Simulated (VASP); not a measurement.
The level is PBE GGA, VASP's PBE PAW potentials (set 64) (plane waves; VASP).

VASP input:

**KPOINTS**
```
Automatic mesh
0
G
 6 6 1
0.5 0.5 0.5
```

### INCAR
```
! general
SYSTEM  = Tb
PREC    = Accurate
ENCUT   = 300   ! plane-wave cut-off (eV)
LREAL   = .False.   ! projection in real space or not
LASPH   = .True.   ! aspherical one-centre terms

! electronic loop
EDIFF   = 1E-6   ! SCF stop (eV)
NELM    = 100   ! most electronic steps
ALGO    = Normal
LMAXMIX = 6   ! l cut-off of mixed one-centre charges

! smearing
ISMEAR  = 0   ! Gaussian
SIGMA   = 0.2

! functional
GGA     = PE

! spin
ISPIN   = 2   ! spin-polarised

! ions
ISIF    = 2

! output
LWAVE   = .False.
LCHARG  = .False.
LORBIT  = 11
```

**POSCAR**
```
Tb
1
    3.6727820000     0.0000000000     0.0000000000
   -1.8363910000     3.1807230000     0.0000000000
    0.0000000000     0.0000000000    17.8242830000
Tb
6
Direct
  0.6666670000   0.3333330000   0.9172400000
  0.3333330000   0.6666670000   0.0827600000
  0.3333330000   0.6666670000   0.4172400000
  0.6666670000   0.3333330000   0.5827600000
  0.0000000000   0.0000000000   0.2500000000
  0.0000000000   0.0000000000   0.7500000000
```

POTCAR, in this order: Tb (PBE.64 set). Program: vasp_std. The INCAR's line for the spin-polarised start is left out here.

Output of the run:

File OSZICAR:
```
...
DAV:  12    -0.539817269179E+02   -0.74230E+01   -0.15432E+01  4873   0.262E+01    0.824E+01
DAV:  13    -0.538840052580E+02    0.97722E-01   -0.12399E+02  4970   0.439E+01    0.460E+01
DAV:  14    -0.514199197908E+02    0.24641E+01   -0.66634E+00  5240   0.150E+01    0.344E+01
DAV:  15    -0.525813628652E+02   -0.11614E+01   -0.11053E+01  4872   0.205E+01    0.550E+01
DAV:  16    -0.566068738163E+02   -0.40255E+01   -0.19182E+01  4954   0.289E+01    0.402E+01
DAV:  17    -0.532304498694E+02    0.33764E+01   -0.63200E+00  4978   0.149E+01    0.188E+01
DAV:  18    -0.537487602802E+02   -0.51831E+00   -0.31357E+00  5766   0.255E+01    0.626E+01
DAV:  19    -0.534943411151E+02    0.25442E+00   -0.40923E+00  5763   0.618E+00    0.160E+01
DAV:  20    -0.537801412063E+02   -0.28580E+00   -0.11403E+00  5933   0.866E+00    0.124E+01
DAV:  21    -0.540231627796E+02   -0.24302E+00   -0.67834E-01  6192   0.809E+00    0.121E+01
DAV:  22    -0.543601006015E+02   -0.33694E+00   -0.42273E-01  6179   0.328E+00    0.119E+01
DAV:  23    -0.545594923288E+02   -0.19939E+00   -0.21364E-01  6135   0.270E+00    0.110E+01
DAV:  24    -0.547722074902E+02   -0.21272E+00   -0.93539E-02  6191   0.205E+00    0.108E+01
DAV:  25    -0.551335031343E+02   -0.36130E+00   -0.18615E-01  6209   0.355E+00    0.955E+00
DAV:  26    -0.556218655786E+02   -0.48836E+00   -0.28327E-01  6127   0.471E+00    0.797E+00
DAV:  27    -0.561461626768E+02   -0.52430E+00   -0.44533E-01  5857   0.101E+01    0.136E+01
DAV:  28    -0.562484317601E+02   -0.10227E+00   -0.34625E-01  5734   0.348E+00    0.978E+00
DAV:  29    -0.563149961568E+02   -0.66564E-01   -0.12040E-01  6088   0.245E+00    0.104E+01
DAV:  30    -0.564130100663E+02   -0.98014E-01   -0.98508E-02  5934   0.274E+00    0.128E+01
DAV:  31    -0.564417229799E+02   -0.28713E-01   -0.57289E-02  6098   0.184E+00    0.115E+01
DAV:  32    -0.564512155635E+02   -0.94926E-02   -0.36204E-02  6094   0.186E+00    0.102E+01
DAV:  33    -0.564945071523E+02   -0.43292E-01   -0.69427E-02  6103   0.211E+00    0.119E+01
DAV:  34    -0.564866048508E+02    0.79023E-02   -0.27267E-02  6167   0.124E+00    0.112E+01
DAV:  35    -0.564794227325E+02    0.71821E-02   -0.15306E-02  6320   0.914E-01    0.106E+01
DAV:  36    -0.564734076097E+02    0.60151E-02   -0.80028E-03  6448   0.477E-01    0.986E+00
DAV:  37    -0.564694948357E+02    0.39128E-02   -0.31994E-03  6656   0.315E-01    0.923E+00
DAV:  38    -0.564770651338E+02   -0.75703E-02   -0.14938E-02  5974   0.140E+00    0.828E+00
DAV:  39    -0.565173955216E+02   -0.40330E-01   -0.29934E-02  5792   0.165E+00    0.106E+01
DAV:  40    -0.564760281627E+02    0.41367E-01   -0.27119E-02  5438   0.163E+00    0.767E+00
DAV:  41    -0.564860145799E+02   -0.99864E-02   -0.78632E-03  5853   0.951E-01    0.711E+00
DAV:  42    -0.564952370962E+02   -0.92225E-02   -0.41602E-03  6143   0.873E-01    0.765E+00
DAV:  43    -0.564953241863E+02   -0.87090E-04   -0.30011E-03  6096   0.482E-01    0.734E+00
DAV:  44    -0.564954126426E+02   -0.88456E-04   -0.21475E-03  6456   0.247E-01    0.699E+00
DAV:  45    -0.564949104766E+02    0.50217E-03   -0.10054E-03  6469   0.189E-01    0.673E+00
DAV:  46    -0.564951908300E+02   -0.28035E-03   -0.59770E-04  6512   0.783E-02    0.673E+00
DAV:  47    -0.564950230645E+02    0.16777E-03   -0.16519E-04  5118   0.813E-02    0.671E+00
DAV:  48    -0.564936827778E+02    0.13403E-02   -0.32355E-04  5240   0.176E-01    0.649E+00
DAV:  49    -0.564935484271E+02    0.13435E-03   -0.14408E-04  5792   0.615E-02    0.651E+00
DAV:  50    -0.564955218547E+02   -0.19734E-02   -0.14924E-03  5480   0.411E-01    0.706E+00
DAV:  51    -0.565115294947E+02   -0.16008E-01   -0.55624E-01  5179   0.684E+00    0.103E+01
DAV:  52    -0.564857300533E+02    0.25799E-01   -0.27673E-01  5500   0.377E+00    0.284E+00
DAV:  53    -0.565110314214E+02   -0.25301E-01   -0.21074E-02  5651   0.170E+00    0.320E+00
DAV:  54    -0.565016554805E+02    0.93759E-02   -0.21625E-02  5656   0.169E+00    0.398E+00
DAV:  55    -0.564893742998E+02    0.12281E-01   -0.11107E-02  5683   0.109E+00    0.349E+00
DAV:  56    -0.564915782523E+02   -0.22040E-02   -0.93861E-03  5484   0.932E-01    0.326E+00
DAV:  57    -0.564916181513E+02   -0.39899E-04   -0.46575E-03  6112   0.341E-01    0.330E+00
DAV:  58    -0.564935289861E+02   -0.19108E-02   -0.12345E-03  6072   0.290E-01    0.318E+00
DAV:  59    -0.564922989503E+02    0.12300E-02   -0.23135E-03  5290   0.741E-01    0.370E+00
DAV:  60    -0.564913135798E+02    0.98537E-03   -0.15063E-03  6183   0.471E-01    0.407E+00
DAV:  61    -0.564737303942E+02    0.17583E-01   -0.64211E-02  5311   0.409E+00    0.290E+00
DAV:  62    -0.565042705090E+02   -0.30540E-01   -0.95516E-03  6216   0.998E-01    0.206E+00
DAV:  63    -0.565024252105E+02    0.18453E-02   -0.40552E-03  5817   0.794E-01    0.197E+00
DAV:  64    -0.564998634349E+02    0.25618E-02   -0.25774E-03  6360   0.625E-01    0.174E+00
DAV:  65    -0.565020407563E+02   -0.21773E-02   -0.18923E-03  6360   0.497E-01    0.201E+00
DAV:  66    -0.565039839275E+02   -0.19432E-02   -0.16226E-03  6190   0.442E-01    0.188E+00
DAV:  67    -0.565042576925E+02   -0.27376E-03   -0.19777E-03  5678   0.735E-01    0.147E+00
DAV:  68    -0.565048693930E+02   -0.61170E-03   -0.80381E-04  6392   0.259E-01    0.135E+00
DAV:  69    -0.565054947357E+02   -0.62534E-03   -0.60251E-04  5806   0.232E-01    0.140E+00
DAV:  70    -0.565065366634E+02   -0.10419E-02   -0.38257E-04  5871   0.270E-01    0.153E+00
DAV:  71    -0.565073456361E+02   -0.80897E-03   -0.44875E-04  5968   0.274E-01    0.169E+00
DAV:  72    -0.565072969489E+02    0.48687E-04   -0.89322E-04  5910   0.383E-01    0.157E+00
DAV:  73    -0.565073776003E+02   -0.80651E-04   -0.42185E-04  6296   0.112E-01    0.156E+00
DAV:  74    -0.565072977226E+02    0.79878E-04   -0.11861E-04  6472   0.620E-02    0.156E+00
DAV:  75    -0.565073984553E+02   -0.10073E-03   -0.49570E-05  4768   0.339E-02    0.154E+00
DAV:  76    -0.565063511248E+02    0.10473E-02   -0.27163E-04  4949   0.264E-01    0.153E+00
DAV:  77    -0.565065001586E+02   -0.14903E-03   -0.26633E-04  5606   0.193E-01    0.163E+00
DAV:  78    -0.565066018397E+02   -0.10168E-03   -0.75808E-05  6200   0.376E-02    0.164E+00
DAV:  79    -0.565066615127E+02   -0.59673E-04   -0.15042E-05  3872   0.293E-02    0.165E+00
DAV:  80    -0.565070285945E+02   -0.36708E-03   -0.26510E-04  5390   0.222E-01    0.161E+00
DAV:  81    -0.565069683466E+02    0.60248E-04   -0.16453E-04  5792   0.116E-01    0.161E+00
DAV:  82    -0.565067743505E+02    0.19400E-03   -0.61587E-05  5544   0.781E-02    0.160E+00
DAV:  83    -0.565063732491E+02    0.40110E-03   -0.83284E-05  4557   0.113E-01    0.165E+00
DAV:  84    -0.565064440806E+02   -0.70831E-04   -0.61203E-05  5968   0.428E-02    0.166E+00
DAV:  85    -0.565064218280E+02    0.22253E-04   -0.13269E-05  3839   0.300E-02    0.167E+00
DAV:  86    -0.565065420926E+02   -0.12026E-03   -0.12185E-04  5390   0.147E-01    0.179E+00
DAV:  87    -0.565065127877E+02    0.29305E-04   -0.61837E-05  5664   0.498E-02    0.181E+00
DAV:  88    -0.565065424452E+02   -0.29658E-04   -0.14681E-05  4096   0.278E-02    0.179E+00
DAV:  89    -0.565065178186E+02    0.24627E-04   -0.90446E-06  3965   0.259E-02    0.177E+00
DAV:  90    -0.565066541270E+02   -0.13631E-03   -0.49408E-05  4396   0.131E-01    0.184E+00
DAV:  91    -0.565072311727E+02   -0.57705E-03   -0.87740E-03  5437   0.129E+00    0.150E+00
DAV:  92    -0.565074150054E+02   -0.18383E-03   -0.18681E-03  6237   0.431E-01    0.172E+00
DAV:  93    -0.565069581755E+02    0.45683E-03   -0.70618E-04  5875   0.313E-01    0.184E+00
DAV:  94    -0.565069824993E+02   -0.24324E-04   -0.88036E-04  5829   0.352E-01    0.189E+00
DAV:  95    -0.565070772543E+02   -0.94755E-04   -0.60659E-04  5909   0.264E-01    0.173E+00
DAV:  96    -0.565071616414E+02   -0.84387E-04   -0.29720E-04  6179   0.193E-01    0.147E+00
DAV:  97    -0.565077601893E+02   -0.59855E-03   -0.31998E-04  5725   0.188E-01    0.120E+00
DAV:  98    -0.565079603594E+02   -0.20017E-03   -0.10736E-03  5765   0.382E-01    0.805E-01
DAV:  99    -0.565085198979E+02   -0.55954E-03   -0.85907E-04  6190   0.299E-01    0.506E-01
DAV: 100    -0.565090362636E+02   -0.51637E-03   -0.62633E-04  6198   0.177E-01
   1 F= -.56509036E+02 E0= -.56214281E+02  d E =-.589510E+00  mag=    31.6230
```

OUTCAR:
```
------------------------ aborting loop EDIFF was not reached (unconverged)  ----------------------------
  FORCE on cell =-STRESS in cart. coord.  units (eV):
  Direction    XX          YY          ZZ          XY          YZ          ZX
  --------------------------------------------------------------------------------------
  Total       -2.9235775     -2.9235784     -2.0287128      0.0000000      0.0000000      0.0000000
  in kB      -22.4953172    -22.4953241    -15.6098268      0.0000000      0.0000000      0.0000000
  external PRESSURE =     -20.2001560 kB  Pullay stress =       0.0000000 kB
  volume of cell :      208.23
      direct lattice vectors                 reciprocal lattice vectors
     3.672782000  0.000000000  0.000000000     0.272273171  0.157196964  0.000000000
    -1.836391000  3.180723000  0.000000000     0.000000000  0.314393929  0.000000000
     0.000000000  0.000000000 17.824283000     0.000000000  0.000000000  0.056103238
 POSITION                                       TOTAL-FORCE (eV/Angst)
 -----------------------------------------------------------------------------------
      1.83639      1.06024     16.34915         0.000000     -0.000000     -0.095994
     -0.00000      2.12048      1.47514         0.000000      0.000000      0.095994
     -0.00000      2.12048      7.43700         0.000000      0.000000     -0.095994
      1.83639      1.06024     10.38728        -0.000000     -0.000000      0.095994
      0.00000      0.00000      4.45607         0.000000     -0.000000      0.000000
      0.00000      0.00000     13.36821         0.000000      0.000000      0.000000
 -----------------------------------------------------------------------------------
    total drift:                                0.000000     -0.000000      0.000000
  FREE ENERGIE OF THE ION-ELECTRON SYSTEM (eV)
  ---------------------------------------------------
  free  energy   TOTEN  =       -56.5090362636 eV

  energy  without entropy=      -55.9195263384  energy(sigma->0) =      -56.21428130

 total charge

# of ion       s       p       d       f       tot
--------------------------------------------------
    1        2.081   5.585   0.433   8.202  16.300
    2        2.081   5.585   0.433   8.202  16.300
    3        2.081   5.585   0.433   8.202  16.300
    4        2.081   5.585   0.433   8.202  16.300
    5        2.081   5.587   0.426   8.206  16.299
    6        2.081   5.587   0.426   8.206  16.299
--------------------------------------------------
tot         12.485  33.514   2.582  49.218  97.799

 magnetization (x)

# of ion       s       p       d       f       tot
--------------------------------------------------
    1       -0.001  -0.063  -0.067   5.596   5.464
    2       -0.001  -0.063  -0.067   5.596   5.464
    3       -0.001  -0.063  -0.067   5.596   5.464
    4       -0.001  -0.063  -0.067   5.596   5.464
    5       -0.001  -0.063  -0.065   5.592   5.464
    6       -0.001  -0.063  -0.065   5.592   5.464
--------------------------------------------------
tot         -0.005  -0.380  -0.399  33.568  32.783
```
(Selected blocks of OUTCAR.)

File stdout:
```
...
 -----------------------------------------------------------------------------
|                                                                             |
|           W    W    AA    RRRRR   N    N  II  N    N   GGGG   !!!           |
|           W    W   A  A   R    R  NN   N  II  NN   N  G    G  !!!           |
|           W    W  A    A  R    R  N N  N  II  N N  N  G       !!!           |
|           W WW W  AAAAAA  RRRRR   N  N N  II  N  N N  G  GGG   !            |
|           WW  WW  A    A  R   R   N   NN  II  N   NN  G    G                |
|           W    W  A    A  R    R  N    N  II  N    N   GGGG   !!!           |
|                                                                             |
|     The electronic self-consistency was not achieved in the given           |
|     number of steps (NELM). The forces and other quantities evaluated       |
|     might not be reliable so examine the results carefully. If you find     |
|     spurious results, we suggest increasing NELM, if you were close to      |
|     convergence or switching to a different ALGO or adjusting the           |
|     density mixing parameters otherwise.                                    |
|                                                                             |
 -----------------------------------------------------------------------------

 -----------------------------------------------------------------------------
|                                                                             |
|           W    W    AA    RRRRR   N    N  II  N    N   GGGG   !!!           |
|           W    W   A  A   R    R  NN   N  II  NN   N  G    G  !!!           |
|           W    W  A    A  R    R  N N  N  II  N N  N  G       !!!           |
|           W WW W  AAAAAA  RRRRR   N  N N  II  N  N N  G  GGG   !            |
|           WW  WW  A    A  R   R   N   NN  II  N   NN  G    G                |
|           W    W  A    A  R    R  N    N  II  N    N   GGGG   !!!           |
|                                                                             |
|     Your highest band is occupied at some k-points! Unless you are          |
|     performing a calculation for an insulator or semiconductor, without     |
|     unoccupied bands, you have included TOO FEW BANDS!! Please increase     |
|     the parameter NBANDS in file INCAR to ensure that the highest band      |
|     is unoccupied at all k-points. It is always recommended to include      |
|     a few unoccupied bands to accelerate the convergence of                 |
|     molecular-dynamics runs (even for insulators or semiconductors),        |
|     since the presence of unoccupied bands improves wavefunction            |
|     prediction and helps to suppress 'band-crossings'.                      |
|                                                                             |
 -----------------------------------------------------------------------------

   1 F= -.56509036E+02 E0= -.56214281E+02  d E =-.589510E+00  mag=    31.6230
```

Convergence was not reached, so the energy, moments, forces and stress are not PBE's results for Tb.

At this cut-off the stress carries a Pulay error, which pulls relaxed volumes low. The run has a spin-polarised start.

The structure comes from a computed database's Tb entry; how it stands against other phases isn't given here. The cell was not relaxed at this level. The k-mesh is coarse (spacing up to 0.35 per Å, 2π included), so the numbers may not be converged in it. The run is one of a series of settings (another spin-polarised start against the base run), some of them coarse on purpose. VASP warned that the highest band is occupied: the run had only 73 bands, which the majority spin nearly fills. This caps the total moment and distorts the energy, forces and stress, so more bands are needed.
